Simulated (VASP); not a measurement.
Output of a VASP run:

File OSZICAR:
```
       N       E                     dE             d eps       ncg     rms          rms(c)
DAV:   1     0.410369089875E+03    0.41037E+03   -0.18544E+04  1856   0.181E+03
DAV:   2     0.718827944756E+01   -0.40318E+03   -0.39227E+03  2152   0.488E+02
DAV:   3    -0.341069755013E+02   -0.41295E+02   -0.41063E+02  2080   0.154E+02
DAV:   4    -0.359953136072E+02   -0.18883E+01   -0.18856E+01  2659   0.310E+01
DAV:   5    -0.360309600863E+02   -0.35646E-01   -0.35638E-01  2404   0.366E+00    0.138E+01
DAV:   6    -0.313067383549E+02    0.47242E+01   -0.25169E+01  2610   0.638E+01    0.617E+00
DAV:   7    -0.313453697800E+02   -0.38631E-01   -0.17061E+00  2107   0.810E+00    0.318E+00
DAV:   8    -0.313137353686E+02    0.31634E-01   -0.26810E-01  2642   0.379E+00    0.688E-01
DAV:   9    -0.313049290315E+02    0.88063E-02   -0.66683E-02  2781   0.259E+00    0.147E-01
DAV:  10    -0.313055281866E+02   -0.59916E-03   -0.41178E-03  2418   0.606E-01    0.648E-02
DAV:  11    -0.313057059258E+02   -0.17774E-03   -0.31961E-04  2262   0.147E-01    0.140E-02
DAV:  12    -0.313057071710E+02   -0.12452E-05   -0.19952E-05  2883   0.461E-02    0.842E-03
DAV:  13    -0.313057069019E+02    0.26908E-06   -0.62936E-06  2224   0.315E-02
   1 F= -.31305707E+02 E0= -.31305693E+02  d E =-.268368E-04
```

File OUTCAR:
```
------------------------ aborting loop because EDIFF is reached ----------------------------------------
  FORCE on cell =-STRESS in cart. coord.  units (eV):
  Direction    XX          YY          ZZ          XY          YZ          ZX
  --------------------------------------------------------------------------------------
  Total        0.3370154      1.5135510      0.5977634      0.0223937     -0.0674685     -0.0327249
  in kB        7.5972892     34.1197602     13.4752927      0.5048182     -1.5209326     -0.7377117
  external PRESSURE =      18.3974474 kB  Pullay stress =       0.0000000 kB
  volume of cell :       71.07
      direct lattice vectors                 reciprocal lattice vectors
     4.142227000  0.000000000  0.000000000     0.241416031  0.000000000  0.000000000
     0.000000000  4.142227000  0.000000000     0.000000000  0.241416031  0.000000000
     0.000000000  0.000000000  4.142227000     0.000000000  0.000000000  0.241416031
 POSITION                                       TOTAL-FORCE (eV/Angst)
 -----------------------------------------------------------------------------------
      2.10521      2.10155      2.05393        -0.193698     -0.141216      0.149652
      4.13551      0.01835      0.02391         0.183327     -1.523249     -0.701804
      0.00626      1.98286      0.02004        -0.001639      2.244591     -0.108155
      2.06835      4.12666      4.13241        -0.075206     -0.199235     -0.026350
      4.11135      0.05501      2.05417         0.087217     -0.380890      0.686657
 -----------------------------------------------------------------------------------
    total drift:                               -0.000607     -0.000917      0.001221
  FREE ENERGIE OF THE ION-ELECTRON SYSTEM (eV)
  ---------------------------------------------------
  free  energy   TOTEN  =       -31.3057069019 eV

  energy  without entropy=      -31.3056800651  energy(sigma->0) =      -31.30569348
```
(Selected blocks of OUTCAR.)

POSCAR:
```
BaSnO3
1
    4.1422270000     0.0000000000     0.0000000000
    0.0000000000     4.1422270000     0.0000000000
    0.0000000000     0.0000000000     4.1422270000
Ba Sn O
1 1 3
Direct
  0.5082310000   0.5073490000   0.4958520000
 -0.0016220000   0.0044310000   0.0057720000
  0.0015110000   0.4786950000   0.0048370000
  0.4993340000  -0.0037570000  -0.0023710000
 -0.0074540000   0.0132810000   0.4959100000
```

Task: Write an INCAR and KPOINTS that could have produced this output.

Result: Several could match; the one computed here: the input of the run itself, PBE GGA, plane waves, VASP's PBE PAW potentials (set 64).

### INCAR
```
SYSTEM = BaSnO3
PREC = Accurate
ENCUT = 400
EDIFF = 1E-6
NELM = 100
ALGO = Normal
LREAL = .FALSE.
LASPH = .TRUE.
ISMEAR = -1
SIGMA = 0.05
GGA = PE
LMAXMIX = 4
LWAVE = .FALSE.
LCHARG = .FALSE.
ISIF = 2
```

KPOINTS:
```
Automatic mesh
0
Gamma
4 4 4
0 0 0
```

POTCAR, in this order: Ba_sv Sn_d O (PBE.64 set). Program: vasp_std.

At this cut-off the stress carries a Pulay error, which pulls relaxed volumes low.

The structure comes from a computed database's BaSnO3 entry; how it stands against other phases isn't given here. The cell was not relaxed at this level, atoms are displaced from their ideal sites.
